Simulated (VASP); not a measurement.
# InP (P1) in VASP: single point with PBE

Aim: the single point of InP with PBE.

All numbers are computed with VASP 6.6.1; they aren't measurements. Logs are shortened: lines on timing, memory, paths and dates and some standing lists are left out, and cuts for length are marked.

**1. The cell of the first run**

The typed cell holds 16 atoms: a = 7.765 Å, b = 7.765 Å, c = 7.765 Å, α = 60.00°, β = 60.00°, γ = 60.00°.

**2. Single point, PBE**

Contents of INCAR:

```
PREC = Accurate
ENCUT = 520
EDIFF = 1E-6
ISMEAR = -1
SIGMA = 0.026
LREAL = Auto
LASPH = T
NELM = 100
ALGO = Normal
ISIF = 2
LWAVE = F
LCHARG = T
GGA = PE
LELF = T
LVHAR = T
NBANDS = 86
```

Contents of KPOINTS:

```
Automatic mesh
0
Gamma
  2 2 2
```

Contents of POSCAR:

```
InP
1.0
    0.0000000000      5.4907261459      5.4907261459
    5.4907261459      0.0000000000      5.4907261459
    5.4907261459      5.4907261459      0.0000000000
In P
8 8
Direct
   -0.0103922502     -0.0033472804      0.0096743124
    0.0128887324     -0.0076666544      0.5022272877
   -0.0041393432      0.4957854258      0.0177535716
    0.0143930872      0.5132283828      0.4815932228
    0.4874252383      0.0052447526     -0.0041454444
    0.4987914945      0.0000714842      0.4926032419
    0.5119055158      0.4940860148     -0.0081562982
    0.4799028271      0.5142450971      0.5153026986
    0.2433767346      0.2612290181      0.2614727018
    0.2551137068      0.2384782022      0.7352711450
    0.2906356022      0.7475715217      0.2067266642
    0.2271142226      0.7529328344      0.7527332251
    0.7815306912      0.2309552446      0.2715620777
    0.7108281120      0.2447553319      0.7779294371
    0.7433585999      0.7499855922      0.2511599492
    0.7822378836      0.7309169850      0.7177422248
```

Potentials or basis: VASP PAW PBE potentials, release 64 (In_d, P).

Launch:

```
> cat potpaw_PBE.64/In_d/POTCAR potpaw_PBE.64/P/POTCAR > POTCAR
> mpirun -np 1 vasp_std > vasp.out
```

OUTCAR:

```text
PREC = Accurate
   ENCUT = 520
   EDIFF = 1E-6
   ISMEAR = -1
   LREAL = Auto
   LASPH = T
   NELM = 100
   ISIF = 2
   GGA = PE

 ion  position               nearest neighbor table
   1  0.990  0.997  0.010-  15 2.71  13 2.74  12 2.75  11 2.76  10 2.79  14 2.81   4 3.71   6 3.78
                             7 3.79   3 3.83   5 3.85   2 3.87   2 3.90   5 3.92   3 3.93   7 3.98
   2  0.013  0.992  0.502-  13 2.54  12 2.56  16 2.71   9 2.75  14 2.92  11 2.97   8 3.67   6 3.77
                             4 3.80   5 3.81   3 3.84   1 3.87   1 3.90   3 3.93   5 3.96   4 3.97
   3  0.996  0.496  0.018-  13 2.64  15 2.68  12 2.69   9 2.70  16 2.85  10 2.97   4 3.75   5 3.82
                             8 3.83   1 3.83   2 3.84   7 3.87   7 3.90   2 3.93   1 3.93   8 3.94
   4  0.014  0.513  0.482-  16 2.49   9 2.60  10 2.72  15 2.76  11 2.81  14 3.14   1 3.71   3 3.75
                             8 3.76   2 3.80   7 3.84   6 3.88   6 3.90   7 3.93   2 3.97   8 4.02
   5  0.487  0.005  0.996-  11 2.51  14 2.54  10 2.71  15 2.81   9 2.87  16 3.04   2 3.81   3 3.82
                             8 3.85   1 3.85   7 3.88   6 3.88   6 3.88   7 3.89   1 3.92   8 3.93
   6  0.499  0.000  0.493-  10 2.64   9 2.68  15 2.70  16 2.80  13 2.84  12 2.85   8 3.76   2 3.77
                             1 3.78   7 3.86   4 3.88   5 3.88   5 3.88   4 3.90   7 3.90   1 3.98
   7  0.512  0.494  0.992-  14 2.56  11 2.58   9 2.76  16 2.79  12 2.88  13 3.02   8 3.75   1 3.79
                             4 3.84   6 3.86   3 3.87   5 3.88   5 3.89   6 3.90   3 3.90   4 3.93
   8  0.480  0.514  0.515-  12 2.62  14 2.72  15 2.75  10 2.77  11 2.78  13 2.91   2 3.67   7 3.75
                             4 3.76   6 3.76   3 3.83   5 3.85   5 3.93   3 3.94   6 4.01   4 4.02
   9  0.243  0.261  0.261-   4 2.60   6 2.68   3 2.70   2 2.75   7 2.76   5 2.87
  10  0.255  0.238  0.735-   6 2.64   5 2.71   4 2.72   8 2.77   1 2.79   3 2.97
  11  0.291  0.748  0.207-   5 2.51   7 2.58   1 2.76   8 2.78   4 2.81   2 2.97
  12  0.227  0.753  0.753-   2 2.56   8 2.62   3 2.69   1 2.75   6 2.85   7 2.88
  13  0.782  0.231  0.272-   2 2.54   3 2.64   1 2.74   6 2.84   8 2.91   7 3.02
  14  0.711  0.245  0.778-   5 2.54   7 2.56   8 2.72   1 2.81   2 2.92   4 3.14
  15  0.743  0.750  0.251-   3 2.68   6 2.70   1 2.71   8 2.75   4 2.76   5 2.81
  16  0.782  0.731  0.718-   4 2.49   2 2.71   7 2.79   6 2.80   3 2.85   5 3.04

  LATTYP: Found a face centered cubic cell.
 ALAT       =    10.9814522918

  Lattice vectors:

 A1 = (   0.0000000000,   5.4907261459,   5.4907261459)
 A2 = (   5.4907261459,   0.0000000000,   5.4907261459)
 A3 = (   5.4907261459,   5.4907261459,   0.0000000000)

Analysis of symmetry for initial positions (statically):
=====================================================================
 Subroutine PRICEL returns:
 Original cell was already a primitive cell.

 Routine SETGRP: Setting up the symmetry group for a
 face centered cubic supercell.

 Subroutine GETGRP returns: Found  1 space group operations
 (whereof  1 operations were pure point group operations)
 out of a pool of 48 trial point group operations.

The static configuration has the point symmetry C_1 .

Analysis of symmetry for dynamics (positions and initial velocities):
=====================================================================
 Subroutine PRICEL returns:
 Original cell was already a primitive cell.

 Routine SETGRP: Setting up the symmetry group for a
 face centered cubic supercell.

 Subroutine GETGRP returns: Found  1 space group operations
 (whereof  1 operations were pure point group operations)
 out of a pool of 48 trial point group operations.

The dynamic configuration has the point symmetry C_1 .

 Subroutine INISYM returns: Found  1 space group operations
 (whereof  1 operations are pure point group operations),
 and found     1 'primitive' translations

----------------------------------------------------------------------------------------

                                     Primitive cell

  volume of cell :     331.0696

  direct lattice vectors                    reciprocal lattice vectors
     0.000000000  5.490726146  5.490726146    -0.091062637  0.091062637  0.091062637
     5.490726146  0.000000000  5.490726146     0.091062637 -0.091062637  0.091062637
     5.490726146  5.490726146  0.000000000     0.091062637  0.091062637 -0.091062637

  length of vectors
     7.765059383  7.765059383  7.765059383     0.157725113  0.157725113  0.157725113

[... 40 lines left out ...]

Automatic generation of k-mesh.
 Grid dimensions read from file:
 generate k-points for:    2    2    2

 Generating k-lattice:

  Cartesian coordinates                     Fractional coordinates (reciprocal lattice)
    -0.045531318  0.045531318  0.045531318     0.500000000  0.000000000  0.000000000
     0.045531318 -0.045531318  0.045531318     0.000000000  0.500000000  0.000000000
     0.045531318  0.045531318 -0.045531318     0.000000000  0.000000000  0.500000000

  Length of vectors
     0.078862557  0.078862557  0.078862557

  Shift w.r.t. Gamma in fractional coordinates (k-lattice)
     0.000000000  0.000000000  0.000000000

 Subroutine IBZKPT returns following result:
 ===========================================

 Found      8 irreducible k-points:

 Following reciprocal coordinates:
            Coordinates               Weight
  0.000000  0.000000  0.000000      1.000000
  0.500000  0.000000  0.000000      1.000000
  0.000000  0.500000  0.000000      1.000000
  0.000000  0.000000  0.500000      1.000000
  0.500000  0.500000  0.500000      1.000000
  0.500000  0.500000  0.000000      1.000000
  0.000000  0.500000  0.500000      1.000000
  0.500000  0.000000  0.500000      1.000000
   k-points           NKPTS =      8   k-points in BZ     NKDIM =      8   number of bands    NBANDS=     86
   number of dos      NEDOS =    301   number of ions     NIONS =     16
   total plane-waves  NPLWV = 216000
   dimension x,y,z NGX =    60 NGY =   60 NGZ =   60
   dimension x,y,z NGXF=   120 NGYF=  120 NGZF=  120
   ions per type =               8   8
   NGX,Y,Z   is equivalent  to a cutoff of  12.85, 12.85, 12.85 a.u.
   NGXF,Y,Z  is equivalent  to a cutoff of  25.69, 25.69, 25.69 a.u.
 SYSTEM =  unknown system
   PREC   = accura    normal or accurate (medium, high low for compatibility)
   ISTART =      0    job   : 0-new  1-cont  2-samecut
   ICHARG =      2    charge: 1-file 2-atom 10-const
   ISPIN  =      1    spin polarized calculation?
   LNONCOLLINEAR =      F non collinear calculations
   LSORBIT =      F    spin-orbit coupling
   LASPH  =      T    aspherical Exc in radial PAW
   ENCUT  =  520.0 eV  38.22 Ry    6.18 a.u.  14.44 14.44 14.44*2*pi/ulx,y,z
   NELM   =    100;   NELMIN=  2; NELMDL= -5     # of ELM steps
   EDIFF  = 0.1E-05   stopping-criterion for ELM
   LREAL  =      T    real-space projection
   EDIFFG = 0.1E-04   stopping-criterion for IOM
   NSW    =      0    number of steps for IOM
   IBRION =     -1    ionic relax: 0-MD 1-quasi-New 2-CG
   NFREE  =      0    steps in history (QN), initial steepest desc. (CG)
   ISIF   =      2    stress and relaxation
   ISYM   =      2    0-nonsym 1-usesym 2-fastsym
   POTIM  = 0.5000    time-step for ionic-motion
   TEBEG  =    0.0;   TEEND  =   0.0 temperature during run
   PSTRESS=    0.0 pullay stress
   NELECT =     144.0000    total number of electrons
   NUPDOWN=      -1.0000    fix difference up-down
   EMIN   =  10.00;   EMAX   =-10.00  energy-range for DOS
   EFERMI =   0.00;   METHOD = LEGACY
   ISMEAR =    -1;   SIGMA  =   0.03  broadening in eV -4-tet -1-fermi 0-gaus
   EFERMI_NEDOS =   21; number of points for ismear=-14 and -15
   IALGO  =     38    algorithm
   IMIX   =      4    mixing-type and parameters
     AMIX     =   0.40;   BMIX     =  1.00
     AMIX_MAG =   1.60;   BMIX_MAG =  1.00
  volume/ion in A,a.u.               =      20.69       139.64
  Fermi-wavevector in a.u.,A,eV,Ry     =   1.240383  2.343984 20.933251  1.538551
  Thomas-Fermi vector in A             =   2.374826
   LORBIT       =      0    0 simple, 1 ext, 2 COOP (PROOUT), +10 PAW based schemes
   GGA     = PE    functional components
   LHFCALC =     F    Hartree Fock is set to
   AEXX    =    0.0000 exact exchange contribution
   IVDW    =     0    specifies the selected vdW correction
   LEPSILON=     F    determine dielectric tensor
   LRPA    =     F    only Hartree local field effects (RPA)
 non-spin polarized calculation
  energy-cutoff  :      520.00
  volume of cell :      331.07
 maximum number of plane-waves:      8928
 NGX is ok and might be reduce to    60
   NGX = 29   NGY = 29   NGZ = 29

 number of electron     144.0000003 magnetization

 Free energy of the ion-electron system (eV)
  ---------------------------------------------------
  ext. energy  EPLUGINS =         0.00000000
  ---------------------------------------------------
  free energy    TOTEN  =       -61.17008704 eV

  energy without entropy =      -61.15617135  energy(sigma->0) =      -61.16312919

 E-fermi :   7.6863     XC(G=0): -10.4837

 val. band max:        7.6849938466   @ k =   0.0000   0.0000   0.0000
 cond. band min:       7.7976134694   @ k =   0.0000   0.0000   0.0000
 fundamental gap:      0.1126196228
 Fermi energy:         7.6862854471

 k-point     1 :       0.0000    0.0000    0.0000
  band No.  band energies     occupation
      1      -7.4038      2.00000
      2      -7.3540      2.00000
      3      -7.3114      2.00000
      4      -7.1504      2.00000
      5      -7.1248      2.00000
      6      -7.0883      2.00000
[... 685 lines left out ...]
     83      11.6738      0.00000
     84      11.8550      0.00000
 [bands above 84 left out]

------------------------ aborting loop because EDIFF is reached ----------------------------------------

  FORCE on cell =-STRESS in cart. coord.  units (eV):
  Direction    XX          YY          ZZ          XY          YZ          ZX
  --------------------------------------------------------------------------------------
  -------------------------------------------------------------------------------------
  Total        9.4829009      7.5164446      8.3340659     -0.4801835      0.9569013     -1.2989146
  in kB       45.8915208     36.3750582     40.3318524     -2.3237983      4.6308252     -6.2859631
  external PRESSURE =      40.8661438 kB  Pullay stress =       0.0000000 kB

 VOLUME and BASIS-vectors are now :
 -----------------------------------------------------------------------------
  energy-cutoff  :      520.00
  volume of cell :      331.07
      direct lattice vectors                 reciprocal lattice vectors
     0.000000000  5.490726146  5.490726146    -0.091062637  0.091062637  0.091062637
     5.490726146  0.000000000  5.490726146     0.091062637 -0.091062637  0.091062637
     5.490726146  5.490726146  0.000000000     0.091062637  0.091062637 -0.091062637

 POSITION                                       TOTAL-FORCE (eV/Angst)
 -----------------------------------------------------------------------------------
      5.52547      5.48678     10.90601         0.263115     -0.137118      0.291854
      8.20622      2.82836      5.51940         0.275970     -0.076493     -0.038332
      2.81970      5.56548      8.19022        -0.332805     -0.449505     -0.023023
      5.46229      2.72333      2.89703        -0.363150      0.014383     -0.288184
      5.49676      8.14428      2.70512        -0.059827      0.009844      0.363009
      2.70514      5.44348      2.73912         0.150964      0.436423      0.127325
[... 8 lines left out ...]
      5.49702      5.46063      8.19954         0.164317      0.009603      0.029464
      7.95419      8.23598      8.30832         0.424293      0.007393     -0.502131
 -----------------------------------------------------------------------------------
    total drift:                                0.019271      0.013059      0.031292

  FREE ENERGIE OF THE ION-ELECTRON SYSTEM (eV)
  ---------------------------------------------------
  free  energy   TOTEN  =       -61.1700870430 eV

  energy  without entropy=      -61.1561713459  energy(sigma->0) =      -61.16312919
```

It took 13 min on 1 thread of Intel Xeon 8259CL, shared host; peak memory 0.54 GiB.

Results:

| Quantity | Value |
| --- | --- |
| Free energy | -61.1701 eV |
| Pressure | 4.1 GPa |
| Largest force | 0.657 eV/Å |
| Band gap on the k mesh | 0.03 eV |

Forces in eV/Å, atoms in the order of the input:
```
In   0.263 -0.137  0.292
In   0.276 -0.076 -0.038
In  -0.333 -0.450 -0.023
In  -0.363  0.014 -0.288
In  -0.060  0.010  0.363
In   0.151  0.436  0.127
In   0.037  0.136  0.196
In  -0.639  0.081 -0.102
P    0.115  0.085  0.148
P    0.121 -0.096 -0.083
P   -0.058  0.143 -0.285
P    0.098 -0.038  0.026
P   -0.095 -0.314 -0.018
P   -0.103  0.189  0.157
P    0.164  0.010  0.029
P    0.424  0.007 -0.502
```

Stress tensor (GPa, compression positive):
```
 4.59 -0.23 -0.63
-0.23  3.64  0.46
-0.63  0.46  4.03
```

Caveat: the k points lie up to 0.50 Å⁻¹ apart; the smearing spreads over this small gap; the atoms stand as in a frame of molecular dynamics; the structure was generated, so it needn't be the stable form of InP; semilocal functionals underestimate gaps, and a narrow one can read as zero; spin-orbit coupling is left out, which moves the levels of the heavy elements. A k mesh can miss the band edges.

The gap in the log of VASP goes by the Fermi energy; the results here count the filled bands.